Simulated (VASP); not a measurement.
# NaAg2 (Fd-3m) in VASP: single point with r2SCAN

Aim: the single point of NaAg2 with r2SCAN.

Everything below comes from runs of VASP 6.6.1. Logs are shortened: lines on timing, memory, paths and dates and some standing lists are left out, and cuts for length are marked.

### Step 1. The cell of the first run

The structure is cubic, space group Fd-3m (No. 227). Conventional cell: a = 7.884 Å, b = 7.884 Å, c = 7.884 Å, α = 90.00°, β = 90.00°, γ = 90.00°. Within 3.7 Å of Ag (site symmetry -3m) lie 6 Ag at 2.79 Å and 6 Na at 3.27 Å. Na (site symmetry -43m) has 12 Ag at 3.27 Å and 4 Na at 3.41 Å within 4.3 Å.

### Step 2. Single point, r2SCAN

File POSCAR:

```
NaAg2
1.0
    0.0000000000      3.9419650000      3.9419650000
    3.9419650000      0.0000000000      3.9419650000
    3.9419650000      3.9419650000      0.0000000000
Ag Na
4 2
Direct
    0.5000000000      0.5000000000      0.5000000000
    0.0000000000      0.5000000000      0.5000000000
    0.5000000000      0.5000000000      0.0000000000
    0.5000000000      0.0000000000      0.5000000000
    0.1250000000      0.1250000000      0.1250000000
    0.8750000000      0.8750000000      0.8750000000
```

File INCAR.step1:

```
SYSTEM = NaAg2
ALGO = Normal
EDIFF = 1E-4
ENCUT = 520
GGA = PE
ISMEAR = -1
LASPH = .TRUE.
LCHARG = .FALSE.
LREAL = .FALSE.
LWAVE = .TRUE.
NBANDS = 38
NELM = 100
PREC = Accurate
SIGMA = 0.1
```

File INCAR.step2:

```
SYSTEM = NaAg2
ALGO = Normal
EDIFF = 1E-7
ENCUT = 520
ISIF = 2
ISMEAR = -1
ISTART = 1
LASPH = .TRUE.
LCHARG = .FALSE.
LMIXTAU = .TRUE.
LREAL = .FALSE.
LWAVE = .FALSE.
METAGGA = R2SCAN
NBANDS = 38
NELM = 100
PREC = Accurate
SIGMA = 0.1
```

File KPOINTS:

```
k-points
0
G
  8 8 8
  0 0 0
```

Potentials or basis: VASP PAW PBE potentials, release 64 (Ag, Na_pv).

Started as:

```console
cat potpaw_PBE.64/Ag/POTCAR potpaw_PBE.64/Na_pv/POTCAR > POTCAR
cp INCAR.step1 INCAR
mpirun -np 1 vasp_std > vasp.out
cp INCAR.step2 INCAR
mpirun -np 1 vasp_std > vasp.out
```

OUTCAR:

```text
SYSTEM = NaAg2
   EDIFF = 1E-7
   ENCUT = 520
   ISIF = 2
   ISMEAR = -1
   ISTART = 1
   LASPH = .TRUE.
   LREAL = .FALSE.
   METAGGA = R2SCAN
   NELM = 100
   PREC = Accurate

 ion  position               nearest neighbor table
   1  0.500  0.500  0.500-   2 2.79   3 2.79   4 2.79   3 2.79   4 2.79   2 2.79
   2  0.000  0.500  0.500-   1 2.79   3 2.79   4 2.79   1 2.79   3 2.79   4 2.79
   3  0.500  0.500  0.000-   1 2.79   1 2.79   2 2.79   4 2.79   4 2.79   2 2.79
   4  0.500  0.000  0.500-   1 2.79   3 2.79   1 2.79   2 2.79   3 2.79   2 2.79
   5  0.125  0.125  0.125-
   6  0.875  0.875  0.875-

  LATTYP: Found a face centered cubic cell.
 ALAT       =     7.8839300000

  Lattice vectors:

 A1 = (   0.0000000000,   3.9419650000,   3.9419650000)
 A2 = (   3.9419650000,   0.0000000000,   3.9419650000)
 A3 = (   3.9419650000,   3.9419650000,   0.0000000000)

Analysis of symmetry for initial positions (statically):
=====================================================================
 Subroutine PRICEL returns:
 Original cell was already a primitive cell.

 Routine SETGRP: Setting up the symmetry group for a
 face centered cubic supercell.

 Subroutine GETGRP returns: Found 48 space group operations
 (whereof 12 operations were pure point group operations)
 out of a pool of 48 trial point group operations.

The static configuration has the point symmetry D_3d.
 The point group associated with its full space group is O_h .

Analysis of symmetry for dynamics (positions and initial velocities):
=====================================================================
 Subroutine PRICEL returns:
 Original cell was already a primitive cell.

 Routine SETGRP: Setting up the symmetry group for a
 face centered cubic supercell.

 Subroutine GETGRP returns: Found 48 space group operations
 (whereof 12 operations were pure point group operations)
 out of a pool of 48 trial point group operations.

The dynamic configuration has the point symmetry D_3d.
 The point group associated with its full space group is O_h .

 Subroutine INISYM returns: Found 48 space group operations
 (whereof 12 operations are pure point group operations),
 and found     1 'primitive' translations

----------------------------------------------------------------------------------------

                                     Primitive cell

  volume of cell :     122.5091

  direct lattice vectors                    reciprocal lattice vectors
     0.000000000  3.941965000  3.941965000    -0.126840294  0.126840294  0.126840294
     3.941965000  0.000000000  3.941965000     0.126840294 -0.126840294  0.126840294
     3.941965000  3.941965000  0.000000000     0.126840294  0.126840294 -0.126840294

  length of vectors
     5.574780365  5.574780365  5.574780365     0.219693834  0.219693834  0.219693834

  position of ions in fractional coordinates (direct lattice)
     0.500000000  0.500000000  0.500000000
     0.000000000  0.500000000  0.500000000
     0.500000000  0.500000000  0.000000000
     0.500000000  0.000000000  0.500000000
     0.125000000  0.125000000  0.125000000
     0.875000000  0.875000000  0.875000000

  ion indices of the primitive-cell ions
   primitive index   ion index
                 1           1
                 2           2
                 3           3
                 4           4
                 5           5
                 6           6

----------------------------------------------------------------------------------------

 KPOINTS: k-points

Automatic generation of k-mesh.
 Grid dimensions read from file:
 generate k-points for:    8    8    8

 Generating k-lattice:

  Cartesian coordinates                     Fractional coordinates (reciprocal lattice)
    -0.015855037  0.015855037  0.015855037     0.125000000  0.000000000  0.000000000
     0.015855037 -0.015855037  0.015855037     0.000000000  0.125000000  0.000000000
     0.015855037  0.015855037 -0.015855037     0.000000000  0.000000000  0.125000000

  Length of vectors
     0.027461729  0.027461729  0.027461729

  Shift w.r.t. Gamma in fractional coordinates (k-lattice)
     0.000000000  0.000000000  0.000000000

 Subroutine IBZKPT returns following result:
 ===========================================

 Found     29 irreducible k-points:

 Following reciprocal coordinates:
            Coordinates               Weight
  0.000000  0.000000  0.000000      1.000000
  0.125000  0.000000  0.000000      8.000000
  0.250000  0.000000  0.000000      8.000000
  0.375000  0.000000  0.000000      8.000000
  0.500000  0.000000  0.000000      4.000000
  0.125000  0.125000  0.000000      6.000000
[... 16 lines left out ...]
  0.500000  0.250000  0.125000     48.000000
 -0.375000  0.250000  0.125000     24.000000
 [... further k-points ...]
   k-points           NKPTS =     29   k-points in BZ     NKDIM =     29   number of bands    NBANDS=     38
   number of dos      NEDOS =    301   number of ions     NIONS =      6
   total plane-waves  NPLWV =  74088
   dimension x,y,z NGX =    42 NGY =   42 NGZ =   42
   dimension x,y,z NGXF=    84 NGYF=   84 NGZF=   84
   ions per type =               4   2
   NGX,Y,Z   is equivalent  to a cutoff of  12.52, 12.52, 12.52 a.u.
   NGXF,Y,Z  is equivalent  to a cutoff of  25.05, 25.05, 25.05 a.u.
 SYSTEM =  NaAg2
   PREC   = accura    normal or accurate (medium, high low for compatibility)
   ISTART =      1    job   : 0-new  1-cont  2-samecut
   ICHARG =      0    charge: 1-file 2-atom 10-const
   ISPIN  =      1    spin polarized calculation?
   LNONCOLLINEAR =      F non collinear calculations
   LSORBIT =      F    spin-orbit coupling
   LASPH  =      T    aspherical Exc in radial PAW
   ENCUT  =  520.0 eV  38.22 Ry    6.18 a.u.  10.37 10.37 10.37*2*pi/ulx,y,z
   NELM   =    100;   NELMIN=  2; NELMDL=  0     # of ELM steps
   EDIFF  = 0.1E-06   stopping-criterion for ELM
   LREAL  =      F    real-space projection
   EDIFFG = 0.1E-05   stopping-criterion for IOM
   NSW    =      0    number of steps for IOM
   IBRION =     -1    ionic relax: 0-MD 1-quasi-New 2-CG
   NFREE  =      0    steps in history (QN), initial steepest desc. (CG)
   ISIF   =      2    stress and relaxation
   ISYM   =      2    0-nonsym 1-usesym 2-fastsym
   POTIM  = 0.5000    time-step for ionic-motion
   TEBEG  =    0.0;   TEEND  =   0.0 temperature during run
   PSTRESS=    0.0 pullay stress
   NELECT =      58.0000    total number of electrons
   NUPDOWN=      -1.0000    fix difference up-down
   EMIN   =  10.00;   EMAX   =-10.00  energy-range for DOS
   EFERMI =   0.00;   METHOD = LEGACY
   ISMEAR =    -1;   SIGMA  =   0.10  broadening in eV -4-tet -1-fermi 0-gaus
   EFERMI_NEDOS =   21; number of points for ismear=-14 and -15
   IALGO  =     38    algorithm
   IMIX   =      4    mixing-type and parameters
     AMIX     =   0.40;   BMIX     =  1.00
     AMIX_MAG =   1.60;   BMIX_MAG =  1.00
  volume/ion in A,a.u.               =      20.42       137.79
  Fermi-wavevector in a.u.,A,eV,Ry     =   1.275934  2.411165 22.150373  1.628006
  Thomas-Fermi vector in A             =   2.408618
   LORBIT       =      0    0 simple, 1 ext, 2 COOP (PROOUT), +10 PAW based schemes
   METAGGA = R2SCAN    functional components
   LHFCALC =     F    Hartree Fock is set to
   AEXX    =    0.0000 exact exchange contribution
   IVDW    =     0    specifies the selected vdW correction
   LEPSILON=     F    determine dielectric tensor
   LRPA    =     F    only Hartree local field effects (RPA)
 non-spin polarized calculation
  energy-cutoff  :      520.00
  volume of cell :      122.51
 maximum number of plane-waves:      3327
 NGX is ok and might be reduce to    42
   NGX = 21   NGY = 21   NGZ = 21

 number of electron      57.9999965 magnetization

 Free energy of the ion-electron system (eV)
  ---------------------------------------------------
  ext. energy  EPLUGINS =         0.00000000
  ---------------------------------------------------
  free energy    TOTEN  =       -93.04626008 eV

  energy without entropy =      -93.00075359  energy(sigma->0) =      -93.02350684

 E-fermi :   5.0958     XC(G=0): -10.7176

 val. band max:        5.0690360761   @ k =   0.1250   0.0000   0.0000
 cond. band min:       5.1728190948   @ k =   0.1250   0.1250   0.0000
 fundamental gap:      0.1037830187
 Fermi energy:         5.0958457694

 k-point     1 :       0.0000    0.0000    0.0000
  band No.  band energies     occupation
      1     -20.3166      2.00000
      2     -20.3162      2.00000
      3     -20.3162      2.00000
      4     -20.2935      2.00000
      5     -20.2931      2.00000
      6     -20.2931      2.00000
[... 30 lines left out ...]
     37      10.8302      0.00000
     38      12.3107      0.00000

 k-point     2 :       0.1250    0.0000    0.0000
  band No.  band energies     occupation
      1     -20.3170      2.00000
      2     -20.3166      2.00000
      3     -20.3161      2.00000
      4     -20.2934      2.00000
      5     -20.2930      2.00000
      6     -20.2927      2.00000
[... 30 lines left out ...]
     37      11.2677      0.00000
     38      11.8594      0.00000

 k-point     3 :       0.2500    0.0000    0.0000
  band No.  band energies     occupation
      1     -20.3178      2.00000
      2     -20.3174      2.00000
      3     -20.3160      2.00000
      4     -20.2938      2.00000
      5     -20.2922      2.00000
      6     -20.2918      2.00000
[... 30 lines left out ...]
     37      11.7410      0.00000
     38      12.8683      0.00000

 k-point     4 :       0.3750    0.0000    0.0000
  band No.  band energies     occupation
      1     -20.3186      2.00000
      2     -20.3182      2.00000
      3     -20.3162      2.00000
      4     -20.2939      2.00000
      5     -20.2914      2.00000
      6     -20.2910      2.00000
[... 30 lines left out ...]
     37      12.5284      0.00000
     38      14.1864      0.00000
[... 703 lines left out ...]
      4     -20.2968      2.00000
      5     -20.2909      2.00000
      6     -20.2900      2.00000
[... 30 lines left out ...]
     37      12.6657      0.00000
     38      13.1353      0.00000

 k-point    23 :       0.5000    0.2500    0.1250
  band No.  band energies     occupation
      1     -20.3211      2.00000
      2     -20.3193      2.00000
      3     -20.3120      2.00000
      4     -20.2980      2.00000
      5     -20.2901      2.00000
      6     -20.2890      2.00000
[... 30 lines left out ...]
     37      12.3570      0.00000
     38      13.7256      0.00000

 k-point    24 :      -0.3750    0.2500    0.1250
  band No.  band energies     occupation
      1     -20.3215      2.00000
      2     -20.3197      2.00000
      3     -20.3114      2.00000
      4     -20.2985      2.00000
      5     -20.2898      2.00000
      6     -20.2886      2.00000
[... 30 lines left out ...]
     37      12.6956      0.00000
     38      13.7120      0.00000

 [... further k-points ...]
[... 5 lines left out ...]
  --------------------------------------------------------------------------------------
  -------------------------------------------------------------------------------------
  Total        0.6302545      0.6302545      0.6302545      0.0000000     -0.0000000     -0.0000000
  in kB        8.2424864      8.2424864      8.2424864      0.0000000     -0.0000000     -0.0000000
  external PRESSURE =       8.2424864 kB  Pullay stress =       0.0000000 kB

 VOLUME and BASIS-vectors are now :
 -----------------------------------------------------------------------------
  energy-cutoff  :      520.00
  volume of cell :      122.51
      direct lattice vectors                 reciprocal lattice vectors
     0.000000000  3.941965000  3.941965000    -0.126840294  0.126840294  0.126840294
     3.941965000  0.000000000  3.941965000     0.126840294 -0.126840294  0.126840294
     3.941965000  3.941965000  0.000000000     0.126840294  0.126840294 -0.126840294

 POSITION                                       TOTAL-FORCE (eV/Angst)
 -----------------------------------------------------------------------------------
      3.94197      3.94197      3.94197         0.000000      0.000000      0.000000
      3.94197      1.97098      1.97098         0.000000      0.000000      0.000000
      1.97098      1.97098      3.94197         0.000000      0.000000      0.000000
      1.97098      3.94197      1.97098         0.000000      0.000000      0.000000
      0.98549      0.98549      0.98549         0.000000     -0.000000      0.000000
      6.89844      6.89844      6.89844        -0.000000      0.000000     -0.000000
 -----------------------------------------------------------------------------------
    total drift:                                0.000000      0.000000     -0.000000

  FREE ENERGIE OF THE ION-ELECTRON SYSTEM (eV)
  ---------------------------------------------------
  free  energy   TOTEN  =       -93.0462600825 eV

  energy  without entropy=      -93.0007535900  energy(sigma->0) =      -93.02350684
```

It took 8.4 min on 1 thread of Intel Xeon Platinum 8375C at 2.90GHz (Ice Lake), shared host; peak memory 0.34 GiB.

What came out:

- Free energy: -93.0463 eV
- Pressure: 0.8 GPa
- Band gap on the k mesh: zero (band 29 reaches 6.32 eV, above the bottom of band 30 at 3.83 eV)

Caveat: the PAW data sets were made with another functional, which shifts forces and pressure a little.
